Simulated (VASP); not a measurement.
Input:

```yaml
crystal:
  lattice:
    - [1.82913, -3.16815, 0.00000]
    - [1.82913, 3.16815, 0.00000]
    - [0.00000, 0.00000, 5.49444]
  atoms:
    - { symbol: Mn, position: [0.00000, 0.00000, 0.50000], spin: 2.8 }
    - { symbol: Mn, position: [0.00000, 0.00000, 0.00000], spin: 2.8 }
    - { symbol: As, position: [0.33333, 0.66667, 0.25000], spin: -0.1 }
    - { symbol: As, position: [0.66667, 0.33333, 0.75000], spin: -0.1 }
```

Level of theory: optB88-vdW, VASP's PBE PAW potentials (set 64) (plane waves; VASP). Settings: 520 eV cut-off, 9×9×5 Γ-centred mesh, first-order Methfessel-Paxton smearing of 0.10 eV, potentials Mn_pv As.

Q: Estimate the cell moment, energy per atom (σ→0), band gap (on the k-mesh) with the smallest direct gap where there is one.

A: 
```
Property                                                    Result
------------------------  ----------------------------------------
band gap (on the k-mesh)  none (metal, semimetal or under 0.01 eV)
cell moment                                                5.56 μB
energy per atom (σ→0)                               -4.548 eV/atom
```

Q: Give the moment on each site (PAW-sphere projection).

A: 
| site | moment (μB) |
|---|---|
| Mn1 | 2.83 |
| Mn2 | 2.83 |
| As3 | -0.10 |
| As4 | -0.10 |

The compound is MnAs in the NiAs type structure. It was relaxed first, which changed the volume by -7 %. The start is the result of an earlier pass.
